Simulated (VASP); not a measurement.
**From one sheet to two: 1T-CdCl2 monolayer**

What are the lattice, gap and band positions of 1T-CdCl2 monolayer, and what does a second sheet change?

Calculated with VASP 6.6.1; r2SCAN with rVV10; plane waves and PAW (Cd, Cl), in the first sound run; inputs show where later runs differ.

## (1) Set-up

The cell holds 3 atoms: 1 Cd and 2 Cl. Its edges and angles: a = 3.900 Å, b = 3.900 Å, c = 22.000 Å, α = 90.0°, β = 90.0°, γ = 120.0°. Vacuum lies along c.

As a file:

```
Cd Cl
1.0
     3.90000    0.00000    0.00000
    -1.95000    3.37750    0.00000
     0.00000    0.00000   22.00000
Cd Cl
1 2
Direct
  0.00000 0.00000 0.50000
  0.33333 0.66667 0.43182
  0.66667 0.33333 0.56818
```

## (2) Relaxing the monolayer

The sheet's cell relaxes in its plane with the atoms, while the vacuum is kept.

Contents of INCAR:

```
SYSTEM = CdCl2
PREC = Normal
ENCUT = 360
EDIFF = 1E-06
NELM = 120
ISMEAR = 0
SIGMA = 0.03
LREAL = .FALSE.
ALGO = Normal
METAGGA = R2SCAN
LUSE_VDW = .TRUE.
IVDW_NL = 2
BPARAM = 11.95
CPARAM = 0.0093
LASPH = .TRUE.
NBANDS = 19
LORBIT = 11
LWAVE = .FALSE.
LCHARG = .FALSE.
KPAR = 4
IBRION = 2
NSW = 50
ISIF = 3
EDIFFG = -0.015
POTIM = 0.4
IDIPOL = 3
LDIPOL = .TRUE.
DIPOL = 0.5 0.5 0.5
LATTICE_CONSTRAINTS = .TRUE. .TRUE. .FALSE.
```

Contents of POSCAR:

```
CdCl2
1.0
    3.9000000000      0.0000000000      0.0000000000
   -1.9500000000      3.3774990748      0.0000000000
    0.0000000000      0.0000000000     22.0000000000
Cd Cl
1 2
Direct
    0.0000000000      0.0000000000      0.5000000000
    0.3333333333      0.6666666667      0.4318181818
    0.6666666667      0.3333333333      0.5681818182
```

Contents of KPOINTS:

```
Automatic mesh
0
Gamma
9 9 1
0 0 0
```

Potentials, in the order of the species: Cd and Cl (PBE family, release 64).

Run with:

```sh
$ mpirun -np 4 vasp_std
```

The program printed:

```text
[banner, memory and clock lines left out]
running    4 mpi-ranks, on    1 nodes
 distrk:  each k-point on    1 cores,    4 groups
 distr:  one band on    1 cores,    1 groups

 POSCAR found type information on POSCAR CdCl
 POSCAR found :  2 types and       3 ions
|                                                                             |
|               ----> ADVICE to this user running VASP <----                  |
|                                                                             |
|     You have switched on vdW-DFT.                                           |
|     This routine was written and supplied by Jiri Klimes. We recommend      |
|     that you carefully read and cite the following publications:            |
|       J. Klimes, D.R. Bowler, A. Michelides                                 |
|          J. Phys.: Cond Matt. 22 022201 (2010)                              |
|       J. Klimes, D.R. Bowler, A. Michelides                                 |
|          Phys. Rev. B. 83, 195131 (2011)                                    |
|     and references therein.                                                 |
|                                                                             |

|                                                                             |
|               ----> ADVICE to this user running VASP <----                  |
|                                                                             |
|     You enforced a specific xc type in the INCAR file but a different       |
|     [... a line on the potential file left out ...]
|     I HOPE YOU KNOW WHAT YOU ARE DOING!                                     |
|                                                                             |

 LDA part: xc-table for (None), standard interpolation
 POSCAR, INCAR and KPOINTS ok, starting setup
 FFT: planning ... GRIDC
 FFT: planning ... GRID_SOFT
 FFT: planning ... GRID
 WAVECAR not read
 entering main loop
       N       E                     dE             d eps       ncg     rms          rms(c)
Total rVV10 correction in eV:      0.9190991    29.2352095
Total rVV10 correction in eV:      0.9190991    29.2352095
Total rVV10 correction in eV:      0.9190991    29.2352095
Total rVV10 correction in eV:      0.9190991    29.2352095
DAV:   1     0.167126748479E+03    0.16713E+03   -0.81011E+03   472   0.764E+02
DAV:   2    -0.188250619828E+02   -0.18595E+03   -0.17929E+03   627   0.216E+02
DAV:   3    -0.421141676712E+02   -0.23289E+02   -0.23203E+02   522   0.846E+01
DAV:   4    -0.426083579790E+02   -0.49419E+00   -0.49391E+00   596   0.133E+01
DAV:   5    -0.426141345351E+02   -0.57766E-02   -0.57761E-02   623   0.142E+00    0.644E+00
Total rVV10 correction in eV:      0.9270943    29.2392309
Total rVV10 correction in eV:      0.9270943    29.2392309
Total rVV10 correction in eV:      0.9270943    29.2392309
Total rVV10 correction in eV:      0.9270943    29.2392309
DAV:   6    -0.352311810883E+02    0.73830E+01   -0.42242E+00   569   0.279E+01    0.837E+00
Total rVV10 correction in eV:      0.9275833    29.2404002
Total rVV10 correction in eV:      0.9275833    29.2404002
Total rVV10 correction in eV:      0.9275833    29.2404002
Total rVV10 correction in eV:      0.9275833    29.2404002
DAV:   7    -0.352156959783E+02    0.15485E-01   -0.24506E-01   614   0.404E+00    0.794E+00
Total rVV10 correction in eV:      0.9304403    29.2414502
Total rVV10 correction in eV:      0.9304403    29.2414502
Total rVV10 correction in eV:      0.9304403    29.2414502
Total rVV10 correction in eV:      0.9304403    29.2414502
DAV:   8    -0.352298742151E+02   -0.14178E-01   -0.32312E-02   584   0.220E+00    0.620E+00
Total rVV10 correction in eV:      0.9445044    29.2466940
Total rVV10 correction in eV:      0.9445044    29.2466940
Total rVV10 correction in eV:      0.9445044    29.2466940
Total rVV10 correction in eV:      0.9445044    29.2466940
DAV:   9    -0.352110484991E+02    0.18826E-01   -0.31265E-01   584   0.537E+00    0.276E+00
Total rVV10 correction in eV:      0.9446187    29.2459306
Total rVV10 correction in eV:      0.9446187    29.2459306
Total rVV10 correction in eV:      0.9446187    29.2459306
Total rVV10 correction in eV:      0.9446187    29.2459306
DAV:  10    -0.352036775165E+02    0.73710E-02   -0.11012E-02   613   0.109E+00    0.240E+00
Total rVV10 correction in eV:      0.9422369    29.2435271
Total rVV10 correction in eV:      0.9422369    29.2435271
Total rVV10 correction in eV:      0.9422369    29.2435271
Total rVV10 correction in eV:      0.9422369    29.2435271
DAV:  11    -0.351977793472E+02    0.58982E-02   -0.14077E-02   477   0.139E+00    0.148E+00
Total rVV10 correction in eV:      0.9414731    29.2422230
Total rVV10 correction in eV:      0.9414731    29.2422230
Total rVV10 correction in eV:      0.9414731    29.2422230
Total rVV10 correction in eV:      0.9414731    29.2422230
DAV:  12    -0.351969555654E+02    0.82378E-03   -0.41914E-03   519   0.546E-01    0.952E-01
Total rVV10 correction in eV:      0.9408533    29.2409925
Total rVV10 correction in eV:      0.9408533    29.2409925
Total rVV10 correction in eV:      0.9408533    29.2409925
Total rVV10 correction in eV:      0.9408533    29.2409925
DAV:  13    -0.351971627454E+02   -0.20718E-03   -0.16324E-03   637   0.352E-01    0.532E-01
Total rVV10 correction in eV:      0.9404826    29.2397741
Total rVV10 correction in eV:      0.9404826    29.2397741
Total rVV10 correction in eV:      0.9404826    29.2397741
Total rVV10 correction in eV:      0.9404826    29.2397741
DAV:  14    -0.351974710230E+02   -0.30828E-03   -0.82588E-04   602   0.221E-01    0.278E-01
Total rVV10 correction in eV:      0.9400694    29.2383081
Total rVV10 correction in eV:      0.9400694    29.2383081
Total rVV10 correction in eV:      0.9400694    29.2383081
Total rVV10 correction in eV:      0.9400694    29.2383081
DAV:  15    -0.351978867162E+02   -0.41569E-03   -0.43161E-04   588   0.179E-01    0.646E-02
Total rVV10 correction in eV:      0.9398047    29.2369494
Total rVV10 correction in eV:      0.9398047    29.2369494
Total rVV10 correction in eV:      0.9398047    29.2369494
Total rVV10 correction in eV:      0.9398047    29.2369494
DAV:  16    -0.351982328194E+02   -0.34610E-03   -0.26184E-04   618   0.127E-01    0.808E-02
Total rVV10 correction in eV:      0.9398238    29.2363096
Total rVV10 correction in eV:      0.9398238    29.2363096
Total rVV10 correction in eV:      0.9398238    29.2363096
Total rVV10 correction in eV:      0.9398238    29.2363096
DAV:  17    -0.351983390868E+02   -0.10627E-03   -0.22618E-05   576   0.397E-02    0.808E-02
Total rVV10 correction in eV:      0.9398456    29.2358699
[...]
Total rVV10 correction in eV:      0.9399835    29.2352327
Total rVV10 correction in eV:      0.9399835    29.2352327
Total rVV10 correction in eV:      0.9399835    29.2352327
Total rVV10 correction in eV:      0.9399835    29.2352327
DAV:  21    -0.351984876519E+02    0.53016E-06   -0.76445E-07   410   0.935E-03
Total rVV10 correction in eV:      0.9399886    29.2351994
Total rVV10 correction in eV:      0.9399886    29.2351994
Total rVV10 correction in eV:      0.9399886    29.2351994
Total rVV10 correction in eV:      0.9399886    29.2351994
Total rVV10 correction in eV:      0.9399935    29.2352041
Total rVV10 correction in eV:      0.9399935    29.2352041
Total rVV10 correction in eV:      0.9399935    29.2352041
Total rVV10 correction in eV:      0.9399935    29.2352041
   1 F= -.35198488E+02 E0= -.35198488E+02  d E =-.351985E+02
 curvature:   0.00 expect dE= 0.000E+00 dE for cont linesearch  0.000E+00
 trial: gam= 0.00000 g(F)=  0.187E-01 g(S)=  0.760E-01 ort = 0.000E+00 (trialstep = 0.100E+01)
 search vector abs. value=  0.947E-01
 bond charge predicted
       N       E                     dE             d eps       ncg     rms          rms(c)
Total rVV10 correction in eV:      0.9386199    29.2352124
Total rVV10 correction in eV:      0.9386199    29.2352124
Total rVV10 correction in eV:      0.9386199    29.2352124
Total rVV10 correction in eV:      0.9386199    29.2352124
DAV:   1    -0.356671471323E+02   -0.46866E+00   -0.13560E+01   462   0.325E+01    0.483E+00
Total rVV10 correction in eV:      0.9294363    29.2359932
Total rVV10 correction in eV:      0.9294363    29.2359932
Total rVV10 correction in eV:      0.9294363    29.2359932
Total rVV10 correction in eV:      0.9294363    29.2359932
DAV:   2    -0.353043471953E+02    0.36280E+00   -0.10353E+00   532   0.111E+01    0.174E+00
Total rVV10 correction in eV:      0.9264641    29.2356443
Total rVV10 correction in eV:      0.9264641    29.2356443
Total rVV10 correction in eV:      0.9264641    29.2356443
Total rVV10 correction in eV:      0.9264641    29.2356443
DAV:   3    -0.352644430360E+02    0.39904E-01   -0.99377E-02   502   0.261E+00    0.131E+00
Total rVV10 correction in eV:      0.9254678    29.2354612
Total rVV10 correction in eV:      0.9254678    29.2354612
Total rVV10 correction in eV:      0.9254678    29.2354612
Total rVV10 correction in eV:      0.9254678    29.2354612
DAV:   4    -0.352568758673E+02    0.75672E-02   -0.16486E-02   580   0.102E+00    0.273E-01
Total rVV10 correction in eV:      0.9253497    29.2354191
Total rVV10 correction in eV:      0.9253497    29.2354191
Total rVV10 correction in eV:      0.9253497    29.2354191
Total rVV10 correction in eV:      0.9253497    29.2354191
DAV:   5    -0.352568968380E+02   -0.20971E-04   -0.11901E-03   612   0.294E-01    0.749E-02
Total rVV10 correction in eV:      0.9253282    29.2353907
Total rVV10 correction in eV:      0.9253282    29.2353907
Total rVV10 correction in eV:      0.9253282    29.2353907
Total rVV10 correction in eV:      0.9253282    29.2353907
DAV:   6    -0.352569561111E+02   -0.59273E-04   -0.65713E-05   542   0.647E-02    0.238E-02
Total rVV10 correction in eV:      0.9253183    29.2353664
Total rVV10 correction in eV:      0.9253183    29.2353664
Total rVV10 correction in eV:      0.9253183    29.2353664
Total rVV10 correction in eV:      0.9253183    29.2353664
DAV:   7    -0.352569848557E+02   -0.28745E-04   -0.71466E-06   544   0.213E-02    0.943E-03
Total rVV10 correction in eV:      0.9253325    29.2353383
Total rVV10 correction in eV:      0.9253325    29.2353383
Total rVV10 correction in eV:      0.9253325    29.2353383
Total rVV10 correction in eV:      0.9253325    29.2353383
DAV:   8    -0.352570145049E+02   -0.29649E-04   -0.41909E-06   505   0.189E-02    0.614E-03
Total rVV10 correction in eV:      0.9253469    29.2352801
Total rVV10 correction in eV:      0.9253469    29.2352801
Total rVV10 correction in eV:      0.9253469    29.2352801
Total rVV10 correction in eV:      0.9253469    29.2352801
DAV:   9    -0.352570822298E+02   -0.67725E-04   -0.66699E-06   563   0.198E-02    0.550E-03
Total rVV10 correction in eV:      0.9253472    29.2352784
Total rVV10 correction in eV:      0.9253472    29.2352784
Total rVV10 correction in eV:      0.9253472    29.2352784
Total rVV10 correction in eV:      0.9253472    29.2352784
DAV:  10    -0.352570813211E+02    0.90877E-06   -0.42117E-07   484   0.583E-03
Total rVV10 correction in eV:      0.9253554    29.2351787
Total rVV10 correction in eV:      0.9253554    29.2351787
Total rVV10 correction in eV:      0.9253554    29.2351787
Total rVV10 correction in eV:      0.9253554    29.2351787
Total rVV10 correction in eV:      0.9253510    29.2352644
Total rVV10 correction in eV:      0.9253510    29.2352644
Total rVV10 correction in eV:      0.9253510    29.2352644
Total rVV10 correction in eV:      0.9253510    29.2352644
   2 F= -.35257081E+02 E0= -.35257081E+02  d E =-.585937E-01
[...]
3 F= -.35259344E+02 E0= -.35259344E+02  d E =-.608564E-01
[...]
4 F= -.35259352E+02 E0= -.35259352E+02  d E =-.608642E-01
[...]
5 F= -.35259624E+02 E0= -.35259624E+02  d E =-.271737E-03
[...]
6 F= -.35260255E+02 E0= -.35260255E+02  d E =-.902835E-03
[...]
7 F= -.35260523E+02 E0= -.35260523E+02  d E =-.117143E-02
 curvature:  -3.39 expect dE=-0.240E-03 dE for cont linesearch -0.563E-04
 ZBRENT: bracketing found
 ZBRENT: interpolating
 opt :   8.4882  next Energy=   -35.260592 (dE=-0.124E-02)
 bond charge predicted
       N       E                     dE             d eps       ncg     rms          rms(c)
Total rVV10 correction in eV:      0.9241336    29.2351967
Total rVV10 correction in eV:      0.9241336    29.2351967
Total rVV10 correction in eV:      0.9241336    29.2351967
Total rVV10 correction in eV:      0.9241336    29.2351967
DAV:   1    -0.352609885613E+02   -0.46565E-03   -0.92774E-02   462   0.211E+00    0.250E-01
Total rVV10 correction in eV:      0.9237333    29.2352181
Total rVV10 correction in eV:      0.9237333    29.2352181
Total rVV10 correction in eV:      0.9237333    29.2352181
Total rVV10 correction in eV:      0.9237333    29.2352181
DAV:   2    -0.352607155551E+02    0.27301E-03   -0.50794E-03   459   0.619E-01    0.891E-02
Total rVV10 correction in eV:      0.9236298    29.2351984
Total rVV10 correction in eV:      0.9236298    29.2351984
Total rVV10 correction in eV:      0.9236298    29.2351984
Total rVV10 correction in eV:      0.9236298    29.2351984
DAV:   3    -0.352606242063E+02    0.91349E-04   -0.21791E-04   504   0.133E-01    0.574E-02
Total rVV10 correction in eV:      0.9235470    29.2351891
Total rVV10 correction in eV:      0.9235470    29.2351891
Total rVV10 correction in eV:      0.9235470    29.2351891
Total rVV10 correction in eV:      0.9235470    29.2351891
DAV:   4    -0.352605890187E+02    0.35188E-04   -0.93669E-05   531   0.783E-02    0.273E-02
Total rVV10 correction in eV:      0.9235396    29.2351890
Total rVV10 correction in eV:      0.9235396    29.2351890
Total rVV10 correction in eV:      0.9235396    29.2351890
Total rVV10 correction in eV:      0.9235396    29.2351890
DAV:   5    -0.352605893928E+02   -0.37410E-06   -0.83462E-06   459   0.252E-02
Total rVV10 correction in eV:      0.9235228    29.2351886
Total rVV10 correction in eV:      0.9235228    29.2351886
Total rVV10 correction in eV:      0.9235228    29.2351886
Total rVV10 correction in eV:      0.9235228    29.2351886
Total rVV10 correction in eV:      0.9235321    29.2351893
Total rVV10 correction in eV:      0.9235321    29.2351893
Total rVV10 correction in eV:      0.9235321    29.2351893
Total rVV10 correction in eV:      0.9235321    29.2351893
   8 F= -.35260589E+02 E0= -.35260589E+02  d E =-.123754E-02
 curvature:  -4.12 expect dE=-0.144E-03 dE for cont linesearch -0.956E-06
 trial: gam= 0.04169 g(F)=  0.757E-05 g(S)=  0.275E-04 ort =-0.811E-05 (trialstep = 0.254E+01)
 search vector abs. value=  0.348E-04
 reached required accuracy - stopping structural energy minimisation
```

Run time: 5.8 min. Hardware: 4 MPI ranks of Intel Xeon 6975P-C (Granite Rapids), shared host; peak memory 1.4 GiB; 22 min of CPU time.

Lines that name or quote the potential files are left out of all logs, and their timing lines are given in words.

OUTCAR, selected parts (step 2):

```text
ion  position               nearest neighbor table
   1  0.000  0.000  0.500-   2 2.71   3 2.71   3 2.71   2 2.71   3 2.71   2 2.71
   2  0.333  0.667  0.432-   1 2.71   1 2.71   1 2.71
   3  0.667  0.333  0.568-   1 2.71   1 2.71   1 2.71

  LATTYP: Found a hexagonal cell.
 ALAT       =     3.9000000000
 C/A-ratio  =     5.6410256410

 Subroutine GETGRP returns: Found 12 space group operations
 (whereof 12 operations were pure point group operations)

The static configuration has the point symmetry D_3d.

 Found     12 irreducible k-points:

   k-points           NKPTS =     12   k-points in BZ     NKDIM =     12   number of bands    NBANDS=     19

   dimension x,y,z NGX =    18 NGY =   18 NGZ =  108
   dimension x,y,z NGXF=    36 NGYF=   36 NGZF=  216

   ENCUT  =  360.0 eV  26.46 Ry    5.14 a.u.   6.03  6.03 34.04*2*pi/ulx,y,z

   NELECT =      26.0000    total number of electrons

 k-points in reciprocal lattice and weights: Automatic mesh
   0.00000000  0.00000000  0.00000000       0.012
   0.11111111 -0.00000000  0.00000000       0.074
   0.22222222  0.00000000  0.00000000       0.074
   0.33333333  0.00000000  0.00000000       0.074
   0.44444444  0.00000000  0.00000000       0.074
   0.11111111  0.11111111  0.00000000       0.074
   0.22222222  0.11111111  0.00000000       0.148
   0.33333333  0.11111111  0.00000000       0.148
   0.44444444  0.11111111  0.00000000       0.074
   0.22222222  0.22222222  0.00000000       0.074
   0.33333333  0.22222222  0.00000000       0.148
   0.33333333  0.33333333  0.00000000       0.025

 dipolmoment           0.000000      0.000000      0.000000 electrons x Angstroem

 average (electrostatic) potential at core
       1 -50.8149       2-102.8225       3-102.8225

 E-fermi :  -6.1536

 k-point     1 :       0.0000    0.0000    0.0000
  band No.  band energies     occupation
    ...
      9      -7.0367      2.00000
     10      -6.8597      2.00000
     11      -6.8596      2.00000
     12      -6.2915      2.00000
     13      -6.2914      2.00000
     14      -1.6252      0.00000
     15       0.6643      0.00000
     16       2.0730      0.00000
     17       2.1744      0.00000
     18       2.6894      0.00000
    ...

 k-point     2 :       0.1111   -0.0000    0.0000
  band No.  band energies     occupation
    ...
      9      -7.1601      2.00000
     10      -6.9762      2.00000
     11      -6.9547      2.00000
     12      -6.5599      2.00000
     13      -6.3107      2.00000
     14      -1.2997      0.00000
     15       1.0945      0.00000
     16       2.2031      0.00000
     17       2.3300      0.00000
     18       2.7311      0.00000
    ...

 k-point     3 :       0.2222    0.0000    0.0000
  band No.  band energies     occupation
    ...
      9      -7.7828      2.00000
     10      -7.2047      2.00000
     11      -7.1545      2.00000
     12      -6.7834      2.00000
     13      -6.3431      2.00000
     14      -0.7371      0.00000
     15       1.6574      0.00000
     16       2.5429      0.00000
     17       2.7888      0.00000
     18       2.9490      0.00000
    ...

  Total        0.0326645      0.0326645     -0.1290774      0.0000000      0.0000000      0.0000000
  in kB        0.1892323      0.1892323     -0.7477722      0.0000000      0.0000000      0.0000000
  external PRESSURE =      -0.1231025 kB  Pullay stress =       0.0000000 kB

  energy-cutoff  :      360.00
  volume of cell :      276.56
      direct lattice vectors                 reciprocal lattice vectors
     3.809948288  0.000000000  0.000000000     0.262470754  0.151537560  0.000000000
    -1.904974144  3.299512005  0.000000000     0.000000000  0.303075121  0.000000000
     0.000000000  0.000000000 22.000000000     0.000000000  0.000000000  0.045454545

 POSITION                                       TOTAL-FORCE (eV/Angst)
 -----------------------------------------------------------------------------------
      0.00000      0.00000     11.00000         0.000000      0.000000     -0.000000
     -0.00000      2.19967      9.54185         0.000000      0.000000     -0.009905
      1.90497      1.09984     12.45815        -0.000000     -0.000000      0.009905
 -----------------------------------------------------------------------------------
    total drift:                               -0.000000      0.000000      0.000000

  FREE ENERGIE OF THE ION-ELECTRON SYSTEM (eV)
  ---------------------------------------------------
  free  energy   TOTEN  =       -35.2605893928 eV

  energy  without entropy=      -35.2605893928  energy(sigma->0) =      -35.26058939

 reached required accuracy - stopping structural energy minimisation

 vacuum level on the upper side and lower side of the slab         2.087         2.087

 total charge
# of ion       s       p       d       tot
------------------------------------------
    1        0.306   0.231   9.633  10.171
    2        1.608   3.540   0.000   5.148
    3        1.608   3.540   0.000   5.148
--------------------------------------------------
tot          3.523   7.311   9.633  20.466

[... 3 further parts left out ...]
```

The gap is read on the k-mesh alone, so it is an upper bound where the band edges lie off the mesh. The PAW data sets were made with PBE, which is usual practice but a small mismatch for other functionals. The run keeps the 12 symmetry operations of its start, so it cannot find a distortion of lower symmetry.

[end of part 1 of 9]

[Lines on the potential files, build, host, timing and source positions are cut from VASP's logs without a mark.]

[Logs are printed without paths, hosts, clocks, repeated set-up lines and the standing remarks that a program may print on its own settings, such as how far it seeks lower states.]

[Hosts, paths, dates, database ids (printed as entryN), source tags and the programs' standing remarks are cut or masked in the printed files.]

[Runs that stopped without an error message from VASP are left out.]

[In band tables of VASP the shares of atoms and orbitals are scaled to a sum of 1 inside the atoms' spheres.]
